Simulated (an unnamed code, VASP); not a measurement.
# Cross-check of Zr2CO2 (twisted Zr2CO2 MXene bilayer, 21.79 deg) between VASP and the unnamed code

Wanted: the spread between two codes on one cell, functional and k mesh. The cell is taken from a series of runs on this material, whose earlier steps may have relaxed, scaled, displaced or heated it; both programs get it as it stands.

Program: the unnamed code. Level of theory: plane waves, with VASP 6.6.1 beside it; LDA. Results are calculated unless marked as measured.

## 1. Set-up

The cell holds 70 atoms: 14 C, 28 Zr and 28 O. Cell: a = 8.757 Å, b = 8.757 Å, c = 28.110 Å, α = 90.0°, β = 90.0°, γ = 120.0°. It derives from Zr2CO2 (Zr2CO2 MXene). As first built, before any earlier steps moved the atoms or strained the cell (in the runner's words): Zr2CO2 MXene (a = 3.31 A) under Zr2CO2 MXene (a = 3.31 A), bilayer, commensurate cell of 7 unit cells a layer, twist 21.79 deg; facing atoms 2.91 A apart;; flat layers, displaced by a Gaussian of 0.01 A. Vacuum lies along c.

## 2. VASP: single point, LDA

With cell and atoms fixed, the geometry can't cause a difference; cores, projectors, grids and the points listed under the comparison can.

Lines of VASP's logs that name or quote its potential files are left out.

Contents of INCAR:

```
SYSTEM = Zr2CO2
PREC = Accurate
ENCUT = 520
EDIFF = 1E-06
NELM = 120
ISMEAR = -1
SIGMA = 0.05
LREAL = Auto
ALGO = Normal
GGA = PW92
NBANDS = 336
LASPH = .TRUE.
LORBIT = 11
LWAVE = .FALSE.
LCHARG = .FALSE.
ISIF = 2
GGA_COMPAT = .FALSE.
EFERMI = MIDGAP
KPAR = 4
```

Contents of POSCAR:

```
Zr2CO2
1.0
    8.7574000000      0.0000000000      0.0000000000
   -4.3787000000      7.5841300000      0.0000000000
    0.0000000000      0.0000000000     28.1100000000
C Zr O
14 28 28
Direct
    0.9991900000      0.9996600000      0.3713900000
    0.1421700000      0.4284200000      0.3711300000
    0.2849400000      0.8566800000      0.3711400000
    0.4275000000      0.2850800000      0.3712000000
    0.5704500000      0.7139300000      0.3711200000
    0.7137400000      0.1425500000      0.3711900000
    0.8563100000      0.5713200000      0.3712000000
    0.1433000000      0.7140100000      0.6181300000
    0.0003800000      0.9997600000      0.6178700000
    0.2860300000      0.4284400000      0.6181200000
    0.5715700000      0.8567300000      0.6181200000
    0.4285900000      0.1426200000      0.6180600000
    0.7148900000      0.5714000000      0.6180600000
    0.8575400000      0.2852400000      0.6180700000
    0.1900900000      0.2375400000      0.4203400000
    0.2371300000      0.0472500000      0.3224600000
    0.3325500000      0.6663500000      0.4197800000
    0.3799900000      0.4757600000      0.3222600000
    0.4754200000      0.0945300000      0.4198200000
    0.5230200000      0.9044000000      0.3222400000
    0.6178400000      0.5234900000      0.4198300000
    0.6658700000      0.3330300000      0.3222100000
    0.7613100000      0.9526400000      0.4203000000
    0.8088200000      0.7617100000      0.3224200000
    0.9043700000      0.3810000000      0.4198400000
    0.9515800000      0.1900300000      0.3224300000
    0.0462000000      0.8087800000      0.4203600000
    0.0944300000      0.6188100000      0.3222800000
    0.3811700000      0.9044900000      0.6669700000
    0.3336600000      0.6664300000      0.5694300000
    0.2382600000      0.1901100000      0.6667900000
    0.1911200000      0.9526900000      0.5689300000
    0.5241300000      0.6188800000      0.6669700000
    0.4765000000      0.3810600000      0.5694100000
    0.8099200000      0.0473000000      0.6668200000
    0.7624600000      0.8088200000      0.5689200000
    0.6669500000      0.3331000000      0.6670700000
    0.6190000000      0.0945900000      0.5694100000
    0.9527400000      0.7617900000      0.6668600000
    0.9055000000      0.5235400000      0.5694500000
    0.0956000000      0.4758400000      0.6669900000
    0.0473200000      0.2376100000      0.5689400000
    0.2374500000      0.0458500000      0.4512500000
    0.1896500000      0.2376600000      0.2913500000
    0.3797500000      0.4754600000      0.4510200000
    0.3324800000      0.6663100000      0.2912100000
    0.5235300000      0.9045000000      0.4510100000
    0.4754100000      0.0950500000      0.2913100000
    0.6658200000      0.3329200000      0.4503900000
    0.6182000000      0.5233000000      0.2913100000
    0.8072000000      0.7614800000      0.4512500000
    0.7612200000      0.9521500000      0.2913400000
    0.9529500000      0.1916200000      0.4512400000
    0.9037800000      0.3806500000      0.2913000000
    0.0944200000      0.6190900000      0.4510300000
    0.0467700000      0.8092400000      0.2913500000
    0.3336100000      0.6664300000      0.6980400000
    0.3808200000      0.9045300000      0.5382300000
    0.1908100000      0.9522600000      0.6979100000
    0.2384900000      0.1917400000      0.5380100000
    0.4765600000      0.3806700000      0.6979500000
    0.5246100000      0.6191700000      0.5382200000
    0.7623200000      0.8093100000      0.6979100000
    0.8084100000      0.0459800000      0.5380200000
    0.6193200000      0.0950800000      0.6979500000
    0.6670800000      0.3330600000      0.5388700000
    0.9049800000      0.5234600000      0.6979700000
    0.9541100000      0.7615100000      0.5380100000
    0.0479300000      0.2377400000      0.6979100000
    0.0955100000      0.4754500000      0.5382400000
```

Contents of KPOINTS:

```
Automatic mesh
0
Gamma
3 3 1
0 0 0
```

PAW data sets: C, Zr_sv and O (LDA family, release 64).

Launch:

```bash
$ mpirun -np 8 vasp_std
```

Numbers of over 12 decimals in the logs are rounded to 6 here.

Log:

```text
[banner, memory and clock lines left out]
running    8 mpi-ranks, on    1 nodes
[...]
|                                                                             |
|           W    W    AA    RRRRR   N    N  II  N    N   GGGG   !!!           |
|           W    W   A  A   R    R  NN   N  II  NN   N  G    G  !!!           |
|           W    W  A    A  R    R  N N  N  II  N N  N  G       !!!           |
|           W WW W  AAAAAA  RRRRR   N  N N  II  N  N N  G  GGG   !            |
|           WW  WW  A    A  R   R   N   NN  II  N   NN  G    G                |
|           W    W  A    A  R    R  N    N  II  N    N   GGGG   !!!           |
|                                                                             |
|     For optimal performance we recommend to set                             |
|       NCORE = 2 up to number-of-cores-per-socket                            |
|     NCORE specifies how many cores store one orbital (NPAR=cpu/NCORE).      |
|     This setting can greatly improve the performance of VASP for DFT.       |
[...]
|                                                                             |
|     You enforced a specific xc type in the INCAR file but a different       |
|     [... a line on the potential file left out ...]
|     I HOPE YOU KNOW WHAT YOU ARE DOING!                                     |
|                                                                             |

 LDA part: xc-table for (Slater(with rela. corr.)+PW92), standard interpolation
 POSCAR, INCAR and KPOINTS ok, starting setup
[...]
entering main loop
       N       E                     dE             d eps       ncg     rms          rms(c)
DAV:   1     0.637731325499E+04    0.63773E+04   -0.28773E+05  3648   0.154E+03
DAV:   2    -0.101601050218E+03   -0.64789E+04   -0.62927E+04  4064   0.459E+02
DAV:   3    -0.779752292250E+03   -0.67815E+03   -0.67044E+03  4256   0.135E+02
DAV:   4    -0.849887073065E+03   -0.70135E+02   -0.70041E+02  5968   0.377E+01
[...]
DAV:  25    -0.720599253694E+03   -0.13784E-04   -0.28409E-07  2376   0.607E-04    0.320E-04
DAV:  26    -0.720599258170E+03   -0.44762E-05   -0.69351E-08  2208   0.434E-04    0.141E-04
DAV:  27    -0.720599259163E+03   -0.99240E-06   -0.40626E-09  2112   0.254E-04
   1 F= -.72059926E+03 E0= -.72059924E+03  d E =-.285109E-04
```

Hardware: 8 MPI ranks of AMD EPYC 9R45 (Zen 5), shared host.

OUTCAR, selected parts (step 2):

```text
 POSITION                                       TOTAL-FORCE (eV/Angst)
 -----------------------------------------------------------------------------------
      4.37310      7.58155     10.43977         0.001161     -0.000063     -0.018614
     -0.63088      3.24919     10.43246         0.019000      0.000505      0.006466
     -1.25581      6.49717     10.43275         0.005323     -0.005719      0.002966
      2.49551      2.16208     10.43443        -0.015454     -0.000722      0.003482
      1.86957      5.41454     10.43218         0.002681      0.007722      0.006411
      5.62632      1.08112     10.43415         0.023968     -0.009066     -0.008152
      4.99741      4.33297     10.43443         0.005111      0.024205      0.000015
     -1.87150      5.41514     17.37563         0.003297      0.007193     -0.000010
     -4.37432      7.58231     17.36833        -0.007472     -0.006036      0.018437
      0.62887      3.24934     17.37535        -0.007703      0.009944      0.000880
      1.25410      6.49755     17.37535         0.001096     -0.005757     -0.000093
      3.12884      1.08165     17.37367        -0.008769     -0.010068      0.006156
      3.75859      4.33357     17.37367        -0.008483      0.021720      0.012811
      6.26084      2.16330     17.37395         0.005538     -0.012469      0.010219
[...]
-----------------------------------------------------------------------------------
    total drift:                                0.027797      0.025423      0.035090

  FREE ENERGIE OF THE ION-ELECTRON SYSTEM (eV)
  ---------------------------------------------------
  free  energy   TOTEN  =      -720.5992591626 eV

  energy  without entropy=     -720.5992306517  energy(sigma->0) =     -720.59924491
```

## 3. The unnamed code: single point, LDA

The unnamed code runs on its default PAW (the set named soft_2) files.

The same cell, functional (in two slightly different forms), mesh and smearing now go to the unnamed code, which takes its cutoff from its data sets.

Contents of input.yaml:

```yaml
crystal:
  lattice:
    - [8.7574, 0.0, 0.0]
    - [-4.3787, 7.58413, 0.0]
    - [0.0, 0.0, 28.11]
  atoms:
    - { symbol: C, position: [0.99919, 0.99966, 0.37139] }
    - { symbol: Zr, position: [0.19009, 0.23754, 0.42034] }
    - { symbol: Zr, position: [0.23713, 0.04725, 0.32246] }
    - { symbol: O, position: [0.23745, 0.04585, 0.45125] }
    - { symbol: O, position: [0.18965, 0.23766, 0.29135] }
    - { symbol: C, position: [0.14217, 0.42842, 0.37113] }
    - { symbol: Zr, position: [0.33255, 0.66635, 0.41978] }
    - { symbol: Zr, position: [0.37999, 0.47576, 0.32226] }
    - { symbol: O, position: [0.37975, 0.47546, 0.45102] }
    - { symbol: O, position: [0.33248, 0.66631, 0.29121] }
    - { symbol: C, position: [0.28494, 0.85668, 0.37114] }
    - { symbol: Zr, position: [0.47542, 0.09453, 0.41982] }
    - { symbol: Zr, position: [0.52302, 0.9044, 0.32224] }
    - { symbol: O, position: [0.52353, 0.9045, 0.45101] }
    - { symbol: O, position: [0.47541, 0.09505, 0.29131] }
    - { symbol: C, position: [0.4275, 0.28508, 0.3712] }
    - { symbol: Zr, position: [0.61784, 0.52349, 0.41983] }
    - { symbol: Zr, position: [0.66587, 0.33303, 0.32221] }
    - { symbol: O, position: [0.66582, 0.33292, 0.45039] }
    - { symbol: O, position: [0.6182, 0.5233, 0.29131] }
    - { symbol: C, position: [0.57045, 0.71393, 0.37112] }
    - { symbol: Zr, position: [0.76131, 0.95264, 0.4203] }
    - { symbol: Zr, position: [0.80882, 0.76171, 0.32242] }
    - { symbol: O, position: [0.8072, 0.76148, 0.45125] }
    - { symbol: O, position: [0.76122, 0.95215, 0.29134] }
    - { symbol: C, position: [0.71374, 0.14255, 0.37119] }
    - { symbol: Zr, position: [0.90437, 0.381, 0.41984] }
    - { symbol: Zr, position: [0.95158, 0.19003, 0.32243] }
    - { symbol: O, position: [0.95295, 0.19162, 0.45124] }
    - { symbol: O, position: [0.90378, 0.38065, 0.2913] }
    - { symbol: C, position: [0.85631, 0.57132, 0.3712] }
    - { symbol: Zr, position: [0.0462, 0.80878, 0.42036] }
    - { symbol: Zr, position: [0.09443, 0.61881, 0.32228] }
    - { symbol: O, position: [0.09442, 0.61909, 0.45103] }
    - { symbol: O, position: [0.04677, 0.80924, 0.29135] }
    - { symbol: C, position: [0.1433, 0.71401, 0.61813] }
    - { symbol: Zr, position: [0.38117, 0.90449, 0.66697] }
    - { symbol: Zr, position: [0.33366, 0.66643, 0.56943] }
    - { symbol: O, position: [0.33361, 0.66643, 0.69804] }
    - { symbol: O, position: [0.38082, 0.90453, 0.53823] }
    - { symbol: C, position: [0.00038, 0.99976, 0.61787] }
    - { symbol: Zr, position: [0.23826, 0.19011, 0.66679] }
    - { symbol: Zr, position: [0.19112, 0.95269, 0.56893] }
    - { symbol: O, position: [0.19081, 0.95226, 0.69791] }
    - { symbol: O, position: [0.23849, 0.19174, 0.53801] }
    - { symbol: C, position: [0.28603, 0.42844, 0.61812] }
    - { symbol: Zr, position: [0.52413, 0.61888, 0.66697] }
    - { symbol: Zr, position: [0.4765, 0.38106, 0.56941] }
    - { symbol: O, position: [0.47656, 0.38067, 0.69795] }
    - { symbol: O, position: [0.52461, 0.61917, 0.53822] }
    - { symbol: C, position: [0.57157, 0.85673, 0.61812] }
    - { symbol: Zr, position: [0.80992, 0.0473, 0.66682] }
    - { symbol: Zr, position: [0.76246, 0.80882, 0.56892] }
    - { symbol: O, position: [0.76232, 0.80931, 0.69791] }
    - { symbol: O, position: [0.80841, 0.04598, 0.53802] }
    - { symbol: C, position: [0.42859, 0.14262, 0.61806] }
    - { symbol: Zr, position: [0.66695, 0.3331, 0.66707] }
    - { symbol: Zr, position: [0.619, 0.09459, 0.56941] }
    - { symbol: O, position: [0.61932, 0.09508, 0.69795] }
    - { symbol: O, position: [0.66708, 0.33306, 0.53887] }
    - { symbol: C, position: [0.71489, 0.5714, 0.61806] }
    - { symbol: Zr, position: [0.95274, 0.76179, 0.66686] }
    - { symbol: Zr, position: [0.9055, 0.52354, 0.56945] }
    - { symbol: O, position: [0.90498, 0.52346, 0.69797] }
    - { symbol: O, position: [0.95411, 0.76151, 0.53801] }
    - { symbol: C, position: [0.85754, 0.28524, 0.61807] }
    - { symbol: Zr, position: [0.0956, 0.47584, 0.66699] }
    - { symbol: Zr, position: [0.04732, 0.23761, 0.56894] }
    - { symbol: O, position: [0.04793, 0.23774, 0.69791] }
    - { symbol: O, position: [0.09551, 0.47545, 0.53824] }
kpoints:
  mp_grid: { grid: [3, 3, 1] }
hamiltonian:
  xc: lda
scf:
  occupations: { method: fermi_dirac, width: 0.05 }
output:
  forces: true
  eigenvalues: true
```

Launch:

```bash
$ dft run input.yaml --threads 8 --pin off --max-ram 15872MiB --backend cpu --events-out ev --progress --plain --runs-dir out
```

Log:

```text
Engine: dft, aarch64-unknown-linux-gnu
Pseudopotentials: kind: paw
Pseudopotential: C, paw, valence charge 4, recommended cutoff 420 eV (normal), C.paw
Pseudopotential: Zr, paw, valence charge 12, recommended cutoff 420 eV (normal), Zr.paw
Pseudopotential: O, paw, valence charge 6, recommended cutoff 420 eV (normal), O.paw
Functional definition: SPW92
  exchange = slater_x
  correlation = pw_c
Crystal: 70 atoms, lattice volume = 1866.989 Å³
Basis set: ecut = 420 eV, 36555 PW (Γ)
Bands: 350, of which v1, the nominal top of the filled ones, is band 280 counted from 1 (279 counted from 0)
Symmetry: 1 space group operations
Space group: P1 (ITA 1), of the structure as read, at distance tolerance 1.2e-4 Å
k-points: 5 of 9 (time reversal used)
Non-local potential: C, projectors of the file, l = 0: 2, l = 1: 2, l = 2: 1
Non-local potential: Zr, projectors of the file, l = 0: 3, l = 1: 2, l = 2: 2, l = 3: 2
Non-local potential: O, projectors of the file, l = 0: 2, l = 1: 2, l = 2: 1
PAW form: soft (Blöchl's): semilocal exchange-correlation on the pseudo side does not see the compensation charge
PAW frozen core: C, regenerated for the run's functional, and the local potential with it (the file was generated under x = pbe(κ = 0.804, μ = 0.219515), c = pbe(β = 0.066725))
PAW frozen core: Zr, regenerated for the run's functional, and the local potential with it (the file was generated under x = pbe(κ = 0.804, μ = 0.219515), c = pbe(β = 0.066725))
PAW frozen core: O, regenerated for the run's functional, and the local potential with it (the file was generated under x = pbe(κ = 0.804, μ = 0.219515), c = pbe(β = 0.066725))
PAW one-centre angular grid: C, 110 points (default); XC on 64 Gauss nodes
PAW one-centre angular grid: Zr, 590 points (default); XC on 64 Gauss nodes
PAW one-centre angular grid: O, 110 points (default); XC on 64 Gauss nodes
Initial density: superposition of atomic densities (neutral atoms: chi_scale 0, normalization atom), corrected by the library's trained network
Initial wavefunctions: pseudopotential atomic-orbital guess
Functional: x = slater, c = lda
SCF iter   1: F=—  HF=-133206.091157 eV  |F-HF|=—  |Δ(HF+E_count)|=         —  Δρ=1.12e-2  dr2=2.64e0  ethr=1.77e-3  ⟨swp⟩=7.2  Hψ=7864  notcnv=0  defer=109
preconditioner: auto → Resta (q_TF=auto, 2.232 Å⁻¹)  ε∞=3.8  [insulator: Δε(μ)=1.146 eV  Ē_g=9.357 eV  σ=0.050 eV  W_gap=1.00  n_scr=336 (ndim 8)  ℏωp=15.8 eV  f_vac=0.504  D(μ)=0.00/eV (n_scr^D=0)  ε∞_Penn≈3.8  vacuum switching on, ρ_ref=6.4e-3 e/Å³]
SCF iter   2: F=—  HF=-133205.740501 eV  |F-HF|=—  |Δ(HF+E_count)|=   3.51e-1  Δρ=6.56e-3  dr2=7.05e-1  ethr=4.71e-4  ⟨swp⟩=3.0  Hψ=2966  notcnv=0  defer=244
SCF iter   3: F=—  HF=-133205.610746 eV  |F-HF|=—  |Δ(HF+E_count)|=   1.30e-1  Δρ=1.87e-3  dr2=3.33e-2  ethr=1.26e-4  ⟨swp⟩=2.2  Hψ=2454  notcnv=0  defer=124
automatic band count: iteration 3 solves 326 bands in place of 350: the levels show a gap, and the empty bands left out lie too high to hold charge; the band table lists the bands solved (type scf.n_extra_bands for more)
SCF iter   4: F=—  HF=-133205.610926 eV  |F-HF|=—  |Δ(HF+E_count)|=   1.80e-4  Δρ=8.05e-4  dr2=3.05e-2  ethr=5.95e-6  ⟨swp⟩=3.0  Hψ=2376  notcnv=0  defer=124
SCF iter   5: F=—  HF=-133205.607576 eV  |F-HF|=—  |Δ(HF+E_count)|=   3.35e-3  Δρ=1.30e-4  dr2=3.36e-4  ethr=5.45e-6  ⟨swp⟩=2.0  Hψ=2051  notcnv=0  defer=124
SCF iter   6: F=—  HF=-133205.607735 eV  |F-HF|=—  |Δ(HF+E_count)|=   1.59e-4  Δρ=7.48e-5  dr2=9.84e-5  ethr=6.00e-8  ⟨swp⟩=2.4  Hψ=2903  notcnv=0  defer=124
SCF iter   7: F=—  HF=-133205.610202 eV  |F-HF|=—  |Δ(HF+E_count)|=   2.47e-3  Δρ=2.36e-5  dr2=1.23e-5  ethr=1.76e-8  ⟨swp⟩=2.0  Hψ=2433  notcnv=0  defer=124
SCF iter   8: F=—  HF=-133205.610203 eV  |F-HF|=—  |Δ(HF+E_count)|=   3.32e-7  Δρ=1.00e-5  dr2=2.53e-6  ethr=2.20e-9  ⟨swp⟩=2.8  Hψ=3423  notcnv=0  defer=124
SCF iter   9: F=—  HF=-133205.610203 eV  |F-HF|=—  |Δ(HF+E_count)|=   2.93e-8  Δρ=4.85e-6  dr2=6.88e-7  ethr=4.52e-10  ⟨swp⟩=2.0  Hψ=2346  notcnv=0  defer=124
SCF iter  10: F=—  HF=-133205.610203 eV  |F-HF|=—  |Δ(HF+E_count)|=   8.31e-8  Δρ=2.96e-6  dr2=1.98e-7  ethr=1.23e-10  ⟨swp⟩=2.2  Hψ=2434  notcnv=0  defer=124
SCF iter  11: F=-133205.610203 eV  HF=-133205.610203 eV  |F-HF|=2.19e-8  |Δ(HF+E_count)|=   5.73e-9  Δρ=1.58e-6  dr2=5.43e-8  ethr=1.79e-11  ⟨swp⟩=14.0  Hψ=6640  notcnv=0
SCF 1 converged in 11 iterations: F = -133205.610203 eV  dr2 = 5.43e-8
  greatest PAW one-centre occupation: 0.997 electrons in one spin orbital (limit 2), on the Zr atom at site 11 (counted from 0), in its partial waves of l = 0
SCF converged after 11 iterations
Free energy (F): -133205.610203 eV
Harris-Foulkes:  -133205.610203 eV  (|F-HF|=2.19e-8)
Internal energy: -133205.610175 eV  (E = F + TS)
E sigma→0 (E₀):  -133205.610189 eV
Entropy (-TS):   -0.000028 eV (-0.000 meV/atom)
[...]
k-point 2: bands = [... 276 lower, 2.1833, 2.2909, 2.5107, 2.5435, 4.1833, 4.1955, 4.2232, 4.2904, ... 42 higher]
  k-point 4: bands = [... 276 lower, 2.1834, 2.2907, 2.5106, 2.5434, 4.1829, 4.1958, 4.2231, 4.2903, ... 42 higher]
```

Wall time 1.7 min (8 threads of Arm Neoverse V1, shared host); peak memory 12 GiB.

In the SCF lines HF is the Harris–Foulkes energy and dr2 the Hartree energy of the density residual, in eV; the loop may stop once dr2 is under the threshold and the program's other checks hold. Hψ counts applications of the Hamiltonian.

## 4. Differences

Known differences besides the potentials themselves: the cutoff is 420 eV in the unnamed code and 520 eV in VASP (PREC = Accurate, projectors in real space); VASP's log shows a relativistic correction to its local exchange, the unnamed code's none. Total energies have different zeros and are not compared.

Both answers:

| quantity | unnamed code | VASP | difference |
| --- | --- | --- | --- |
| gap on the k mesh (eV) | 1.122 | 1.119 | +0.003 |

Forces on 10 of the 70 atoms, those with the largest forces and the largest differences (eV/Å; atoms numbered as in POSCAR):

| atom | unnamed code x, y, z | VASP x, y, z |
| --- | --- | --- |
| O43 | 0.046, -0.112, -0.086 | 0.046, -0.112, -0.057 |
| O49 | -0.005, 0.008, -0.392 | -0.004, 0.008, -0.365 |
| O51 | -0.120, 0.010, -0.083 | -0.121, 0.009, -0.052 |
| O53 | 0.075, 0.104, -0.089 | 0.073, 0.103, -0.056 |
| O58 | -0.057, -0.006, 0.130 | -0.056, -0.009, 0.094 |
| O60 | -0.068, 0.102, 0.086 | -0.067, 0.101, 0.051 |
| O62 | 0.019, 0.055, 0.127 | 0.018, 0.053, 0.092 |
| O64 | -0.059, -0.118, 0.087 | -0.060, -0.119, 0.053 |
| O66 | -0.003, -0.001, 0.392 | -0.004, 0.000, 0.363 |
| O70 | 0.039, -0.042, 0.125 | 0.040, -0.041, 0.090 |

The forces differ by 12 meV/Å r.m.s., which is 23.2 % of the r.m.s. force of 0.050 eV/Å (both taken over all components). A gap on the mesh is an upper bound, since the band edges may lie between its points. Where the cell holds vacuum, a pressure given here is an average over it and none of the material.

## 5. Results

```json
{
 "r.m.s. force difference (single point, LDA)": "12 meV/Å"
}
```

The r.m.s. force difference is 12 meV/Å (single point, LDA), at about the 12 meV/Å picked in this series as the mark of a large difference. Such differences can come from data sets, numerical settings and the points named under the comparisons, not from the functional's error against experiment.

[Lines on the potential files, build, host, timing and source positions are cut from VASP's logs without a mark.]

[Logs are printed without paths, hosts, clocks, repeated set-up lines and the standing remarks that a program may print on its own settings, such as how far it seeks lower states.]

[Hosts, paths, dates, database ids (printed as entryN), source tags and the programs' standing remarks are cut or masked in the printed files.]

[VASP runs that did not converge can be left out without a line of their own.]
